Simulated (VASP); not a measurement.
# LuB2Os3 in VASP: further runs

Runs on LuB2Os3. Level: PBE. Tasks: single point, molecular dynamics.

Program: VASP 6.6.1. These are calculated values, not measurements. Logs are shortened: lines on timing, memory, paths and dates and some standing lists are left out, and cuts for length are marked.

## Step 1: The structure

The cell holds a slab with vacuum, 6 atoms: a = 5.542 Å, b = 6.348 Å, c = 14.500 Å, α = 90.00°, β = 90.00°, γ = 116.73°.

The cell was built by a generator and needn't be a form met in nature.

## Step 2: Single point, PBE

INCAR reads:

```
SYSTEM = LuB2Os3
ALGO     = Normal         ! electronic algorithm
EDIFF    = 1E-6           ! SCF threshold, eV
ENCUT    = 520            ! plane-wave cutoff, eV
GGA      = PE             ! functional
ISIF     = 2              ! what is computed and relaxed
ISMEAR   = 0              ! smearing method
LASPH    = .TRUE.         ! aspherical terms in the spheres
LCHARG   = .TRUE.         ! write CHGCAR
LELF     = .TRUE.         ! ELF
LREAL    = .FALSE.        ! projectors in reciprocal space
LVHAR    = .TRUE.       
LWAVE    = .FALSE.        ! write WAVECAR
NBANDS   = 36             ! bands
NELM     = 100            ! most SCF steps
PREC     = Accurate       ! precision mode
SIGMA    = 0.1            ! smearing width, eV
```

KPOINTS reads:

```
k-points
0
G
  3 3 1
  0 0 0
```

POSCAR reads:

```
LuB2Os3
1.0
    5.5421800000      0.0000000000      0.0000000000
   -2.8555110000      5.6695750000      0.0000000000
    0.0000000000      0.0000000000     14.4999070000
B Os Lu
2 3 1
Direct
    0.8317109034      0.5960882429      0.1364981858
    0.4232975479      0.8067751110      0.0923210059
    0.0367485596      0.5727378154      0.0385495576
    0.5776501620      0.1830373529      0.1244306601
    0.5201662259      0.5505514964      0.0356657460
    0.0223307729      0.0720999369      0.0281396288
```

Potentials or basis: VASP PAW PBE potentials, release 64 (B, Os, Lu).

Started as:

```console
cat potpaw_PBE.64/B/POTCAR potpaw_PBE.64/Os/POTCAR potpaw_PBE.64/Lu/POTCAR > POTCAR
mpirun -np 1 vasp_std > vasp.out
```

OUTCAR:

```text
SYSTEM = LuB2Os3
   EDIFF = 1E-6
   ENCUT = 520
   GGA = PE
   ISIF = 2
   ISMEAR = 0
   LASPH = .TRUE.
   LREAL = .FALSE.
   NELM = 100
   PREC = Accurate

 ion  position               nearest neighbor table
   1  0.832  0.596  0.136-   3 1.87   5 2.18   4 2.36
   2  0.423  0.807  0.092-   5 2.10   3 2.13   4 2.19
   3  0.037  0.573  0.039-   1 1.87   2 2.13   5 2.75   5 2.80   4 2.91   6 3.15   6 3.21
   4  0.578  0.183  0.124-   2 2.19   1 2.36   5 2.81   3 2.91   6 3.16   6 3.17
   5  0.520  0.551  0.036-   2 2.10   1 2.18   3 2.75   3 2.80   4 2.81   6 3.05   6 3.23
   6  0.022  0.072  0.028-   5 3.05   3 3.15   4 3.16   4 3.17   3 3.21   5 3.23

  LATTYP: Found a simple monoclinic cell.
 ALAT       =     5.5421800000
 B/A-ratio  =     2.6162822211
 C/A-ratio  =     1.1320339371
 COS(beta)  =    -0.4282270438

  Lattice vectors:

 A1 = (   5.5421800000,   0.0000000000,   0.0000000000)
 A2 = (   0.0000000000,   0.0000000000,  14.4999070000)
 A3 = (  -2.6866690000,  -5.6695750000,   0.0000000000)

Analysis of symmetry for initial positions (statically):
=====================================================================
 Subroutine PRICEL returns:
 Original cell was already a primitive cell.

 Routine SETGRP: Setting up the symmetry group for a
 simple monoclinic supercell.

 Subroutine GETGRP returns: Found  1 space group operations
 (whereof  1 operations were pure point group operations)
 out of a pool of  4 trial point group operations.

The static configuration has the point symmetry C_1 .

Analysis of symmetry for dynamics (positions and initial velocities):
=====================================================================
 Subroutine PRICEL returns:
 Original cell was already a primitive cell.

 Routine SETGRP: Setting up the symmetry group for a
 simple monoclinic supercell.

 Subroutine GETGRP returns: Found  1 space group operations
 (whereof  1 operations were pure point group operations)
 out of a pool of  4 trial point group operations.

The dynamic configuration has the point symmetry C_1 .

 Subroutine INISYM returns: Found  1 space group operations
 (whereof  1 operations are pure point group operations),
 and found     1 'primitive' translations

----------------------------------------------------------------------------------------

                                     Primitive cell

  volume of cell :     455.6133

  direct lattice vectors                    reciprocal lattice vectors
     5.542180000  0.000000000  0.000000000     0.180434414  0.090876733  0.000000000
    -2.855511000  5.669575000  0.000000000     0.000000000  0.176380064  0.000000000
     0.000000000  0.000000000 14.499907000     0.000000000  0.000000000  0.068965960

  length of vectors
     5.542180000  6.348072444 14.499907000     0.202027618  0.176380064  0.068965960

  position of ions in fractional coordinates (direct lattice)
     0.831710903  0.596088243  0.136498186
     0.423297548  0.806775111  0.092321006
     0.036748560  0.572737815  0.038549558
     0.577650162  0.183037353  0.124430660
     0.520166226  0.550551496  0.035665746
     0.022330773  0.072099937  0.028139629

  ion indices of the primitive-cell ions
   primitive index   ion index
                 1           1
                 2           2
                 3           3
                 4           4
                 5           5
                 6           6

----------------------------------------------------------------------------------------

 KPOINTS: k-points

Automatic generation of k-mesh.
 Grid dimensions read from file:
 generate k-points for:    3    3    1

 Generating k-lattice:

  Cartesian coordinates                     Fractional coordinates (reciprocal lattice)
     0.060144805  0.030292244  0.000000000     0.333333333  0.000000000  0.000000000
     0.000000000  0.058793355  0.000000000     0.000000000  0.333333333  0.000000000
     0.000000000  0.000000000  0.068965960     0.000000000  0.000000000  1.000000000

  Length of vectors
     0.067342539  0.058793355  0.068965960

  Shift w.r.t. Gamma in fractional coordinates (k-lattice)
     0.000000000  0.000000000  0.000000000

 Subroutine IBZKPT returns following result:
 ===========================================

 Found      5 irreducible k-points:

 Following reciprocal coordinates:
            Coordinates               Weight
  0.000000  0.000000  0.000000      1.000000
  0.333333  0.000000  0.000000      2.000000
  0.000000  0.333333  0.000000      2.000000
  0.333333  0.333333  0.000000      2.000000
 -0.333333  0.333333  0.000000      2.000000
   k-points           NKPTS =      5   k-points in BZ     NKDIM =      5   number of bands    NBANDS=     36
   number of dos      NEDOS =    301   number of ions     NIONS =      6
   total plane-waves  NPLWV = 217728
   dimension x,y,z NGX =    42 NGY =   48 NGZ =  108
   dimension x,y,z NGXF=    84 NGYF=   96 NGZF=  216
   ions per type =               2   3   1
   NGX,Y,Z   is equivalent  to a cutoff of  12.60, 12.57, 12.38 a.u.
   NGXF,Y,Z  is equivalent  to a cutoff of  25.20, 25.14, 24.77 a.u.
 SYSTEM =  LuB2Os3
   PREC   = accura    normal or accurate (medium, high low for compatibility)
   ISTART =      0    job   : 0-new  1-cont  2-samecut
   ICHARG =      2    charge: 1-file 2-atom 10-const
   ISPIN  =      1    spin polarized calculation?
   LNONCOLLINEAR =      F non collinear calculations
   LSORBIT =      F    spin-orbit coupling
   LASPH  =      T    aspherical Exc in radial PAW
   ENCUT  =  520.0 eV  38.22 Ry    6.18 a.u.  10.30 11.80 26.96*2*pi/ulx,y,z
   NELM   =    100;   NELMIN=  2; NELMDL= -5     # of ELM steps
   EDIFF  = 0.1E-05   stopping-criterion for ELM
   LREAL  =      F    real-space projection
   EDIFFG = 0.1E-04   stopping-criterion for IOM
   NSW    =      0    number of steps for IOM
   IBRION =     -1    ionic relax: 0-MD 1-quasi-New 2-CG
   NFREE  =      0    steps in history (QN), initial steepest desc. (CG)
   ISIF   =      2    stress and relaxation
   ISYM   =      2    0-nonsym 1-usesym 2-fastsym
   POTIM  = 0.5000    time-step for ionic-motion
   TEBEG  =    0.0;   TEEND  =   0.0 temperature during run
   PSTRESS=    0.0 pullay stress
   NELECT =      55.0000    total number of electrons
   NUPDOWN=      -1.0000    fix difference up-down
   EMIN   =  10.00;   EMAX   =-10.00  energy-range for DOS
   EFERMI =   0.00;   METHOD = LEGACY
   ISMEAR =     0;   SIGMA  =   0.10  broadening in eV -4-tet -1-fermi 0-gaus
   EFERMI_NEDOS =   21; number of points for ismear=-14 and -15
   IALGO  =     38    algorithm
   IMIX   =      4    mixing-type and parameters
     AMIX     =   0.40;   BMIX     =  1.00
     AMIX_MAG =   1.60;   BMIX_MAG =  1.00
  volume/ion in A,a.u.               =      75.94       512.44
  Fermi-wavevector in a.u.,A,eV,Ry     =   0.809090  1.528959  8.906741  0.654627
  Thomas-Fermi vector in A             =   1.918017
   LORBIT       =      0    0 simple, 1 ext, 2 COOP (PROOUT), +10 PAW based schemes
   GGA     = PE    functional components
   LHFCALC =     F    Hartree Fock is set to
   AEXX    =    0.0000 exact exchange contribution
   IVDW    =     0    specifies the selected vdW correction
   LEPSILON=     F    determine dielectric tensor
   LRPA    =     F    only Hartree local field effects (RPA)
 non-spin polarized calculation
 Gauss-broadening in eV      SIGMA  =   0.10
  energy-cutoff  :      520.00
  volume of cell :      455.61
 maximum number of plane-waves:     12279
 NGX is ok and might be reduce to    42
   NGX = 21   NGY = 23   NGZ = 53

 number of electron      55.0000002 magnetization

 Free energy of the ion-electron system (eV)
  ---------------------------------------------------
  ext. energy  EPLUGINS =         0.00000000
  ---------------------------------------------------
  free energy    TOTEN  =       -42.20065704 eV

  energy without entropy =      -42.15979410  energy(sigma->0) =      -42.18022557

 E-fermi :  -2.5501     XC(G=0):  -3.7751

 val. band max:       -2.5746051201   @ k =   0.3333   0.3333   0.0000
 cond. band min:      -2.5479416564   @ k =   0.0000   0.3333   0.0000
 fundamental gap:      0.0266634637
 Fermi energy:        -2.5501418817

 k-point     1 :       0.0000    0.0000    0.0000
  band No.  band energies     occupation
      1     -59.3670      2.00000
      2     -30.2138      2.00000
      3     -29.8766      2.00000
      4     -29.8261      2.00000
      5     -10.9132      2.00000
      6      -8.7663      2.00000
[... 28 lines left out ...]
     35       0.3941      0.00000
     36       0.9065      0.00000

 k-point     2 :       0.3333    0.0000    0.0000
  band No.  band energies     occupation
      1     -59.3670      2.00000
      2     -30.2135      2.00000
      3     -29.8778      2.00000
      4     -29.8288      2.00000
      5     -10.3477      2.00000
      6      -9.0482      2.00000
[... 28 lines left out ...]
     35       0.4018      0.00000
     36       0.8658      0.00000

 k-point     3 :       0.0000    0.3333    0.0000
  band No.  band energies     occupation
      1     -59.3670      2.00000
      2     -30.2139      2.00000
      3     -29.8777      2.00000
      4     -29.8303      2.00000
      5     -10.6376      2.00000
      6      -9.0954      2.00000
[... 28 lines left out ...]
     35      -0.0383      0.00000
     36       0.0569      0.00000

 k-point     4 :       0.3333    0.3333    0.0000
  band No.  band energies     occupation
      1     -59.3670      2.00000
      2     -30.2136      2.00000
      3     -29.8787      2.00000
      4     -29.8302      2.00000
      5     -10.0991      2.00000
      6      -9.3105      2.00000
[... 28 lines left out ...]
     35       0.3715      0.00000
     36       0.5692      0.00000

 k-point     5 :      -0.3333    0.3333    0.0000
  band No.  band energies     occupation
      1     -59.3670      2.00000
      2     -30.2135      2.00000
      3     -29.8785      2.00000
      4     -29.8275      2.00000
      5     -10.3873      2.00000
      6      -8.9871      2.00000
[... 28 lines left out ...]
     35       0.4795      0.00000
     36       0.7670      0.00000

------------------------ aborting loop because EDIFF is reached ----------------------------------------

  FORCE on cell =-STRESS in cart. coord.  units (eV):
  Direction    XX          YY          ZZ          XY          YZ          ZX
  --------------------------------------------------------------------------------------
  -------------------------------------------------------------------------------------
  Total      -15.5775554    -18.9514165     -2.7912296      0.1229780      0.0369733     -2.0228832
  in kB      -54.7789291    -66.6432104     -9.8154405      0.4324556      0.1300177     -7.1135281
  external PRESSURE =     -43.7458600 kB  Pullay stress =       0.0000000 kB

 VOLUME and BASIS-vectors are now :
 -----------------------------------------------------------------------------
  energy-cutoff  :      520.00
  volume of cell :      455.61
      direct lattice vectors                 reciprocal lattice vectors
     5.542180000  0.000000000  0.000000000     0.180434414  0.090876733  0.000000000
    -2.855511000  5.669575000  0.000000000     0.000000000  0.176380064  0.000000000
     0.000000000  0.000000000 14.499907000     0.000000000  0.000000000  0.068965960

 POSITION                                       TOTAL-FORCE (eV/Angst)
 -----------------------------------------------------------------------------------
      2.90736      3.37957      1.97921        -1.612496     -1.339215      0.407458
      0.04224      4.57407      1.33865         0.355865      1.419759     -0.435452
     -1.43179      3.24718      0.55897         0.709003     -0.420444     -0.498968
      2.67878      1.03774      1.80423        -0.000876      0.642043     -2.194645
      1.31075      3.12139      0.51715         0.667827     -0.122612      1.602867
     -0.08212      0.40878      0.40802        -0.119324     -0.179531      1.118740
 -----------------------------------------------------------------------------------
    total drift:                               -0.000200     -0.000183     -0.000484

  FREE ENERGIE OF THE ION-ELECTRON SYSTEM (eV)
  ---------------------------------------------------
  free  energy   TOTEN  =       -42.2006570368 eV

  energy  without entropy=      -42.1597941043  energy(sigma->0) =      -42.18022557
```

Run time: 5.3 min. Hardware: 1 thread of Intel Xeon Platinum 8488C (Sapphire Rapids), shared host; peak memory 0.5 GiB.

Results:

| Property | Result |
| --- | --- |
| Free energy | -42.2007 eV |
| Largest force | 2.287 eV/Å |
| Band gap on the k mesh | none (metal or under the smearing width) |

Forces in eV/Å, atoms in the order of the input:
```
B   -1.612 -1.339  0.407
B    0.356  1.420 -0.435
Os   0.709 -0.420 -0.499
Os  -0.001  0.642 -2.195
Os   0.668 -0.123  1.603
Lu  -0.119 -0.180  1.119
```

Levels at points of the mesh, in eV from the Fermi level:
```csv
k point,band 25,band 26,band 27,band 28,band 29,band 30,band 31,band 32
"(0.00, 0.00, 0.00)",-0.56,-0.22,-0.16,0.27,0.50,0.90,0.96,1.72
```

Caveat: the k mesh is coarse (spacing up to 0.42 Å⁻¹), so the values aren't converged.

## Step 3: Single point, PBE

INCAR reads:

```
SYSTEM = LuB2Os3
ALGO = Normal
EDIFF = 1E-6
ENCUT = 520
GGA = PE
ISIF = 2
ISMEAR = 0
LASPH = .True.
LCHARG = .False.
LREAL = .False.
LWAVE = .False.
NBANDS = 36
NELM = 100
PREC = Accurate
SIGMA = 0.1
```

KPOINTS reads:

```
k-points
0
Gamma
  3 3 1
  0 0 0
```

POSCAR reads:

```
LuB2Os3
1.0
    5.5421800000      0.0000000000      0.0000000000
   -2.8555110000      5.6695750000      0.0000000000
    0.0000000000      0.0000000000     14.4999070000
B Os Lu
2 3 1
Direct
    0.8271266221      0.5933178413      0.1336260984
    0.4259615616      0.8023329791      0.0895878160
    0.0367339277      0.5732641336      0.0379909333
    0.5792406746      0.1851801943      0.1246967998
    0.5187531414      0.5496554856      0.0361143006
    0.0222723643      0.0706179916      0.0283162506
```

Potentials or basis: VASP PAW PBE potentials, release 64 (B, Os, Lu).

Started as:

```console
cat potpaw_PBE.64/B/POTCAR potpaw_PBE.64/Os/POTCAR potpaw_PBE.64/Lu/POTCAR > POTCAR
mpirun -np 1 vasp_std > vasp.out
```

Run time: 5.6 min. Hardware: 1 thread of Intel Xeon Platinum 8488C (Sapphire Rapids), shared host; peak memory 0.51 GiB.

The run converged. Its results:

| Property | Result |
| --- | --- |
| Free energy | -42.2078 eV |
| Largest force | 2.386 eV/Å |
| Band gap on the k mesh | none (metal or under the smearing width) |

Forces in eV/Å, atoms in the order of the input:
```
B   -1.755 -1.242  1.034
B    0.181  1.840 -0.054
Os   1.015 -0.520 -0.880
Os  -0.012  0.451 -2.325
Os   0.730 -0.340  1.128
Lu  -0.159 -0.190  1.097
```

Levels at points of the mesh, in eV from the Fermi level:
```csv
k point,band 26,band 27,band 28,band 29,band 30,band 31
"(0.00, 0.00, 0.00)",-0.23,-0.15,0.25,0.50,0.88,0.99
```

Caveat: the k mesh is coarse (spacing up to 0.42 Å⁻¹), so the values aren't converged.

(Part 1 of 2 ends here.)
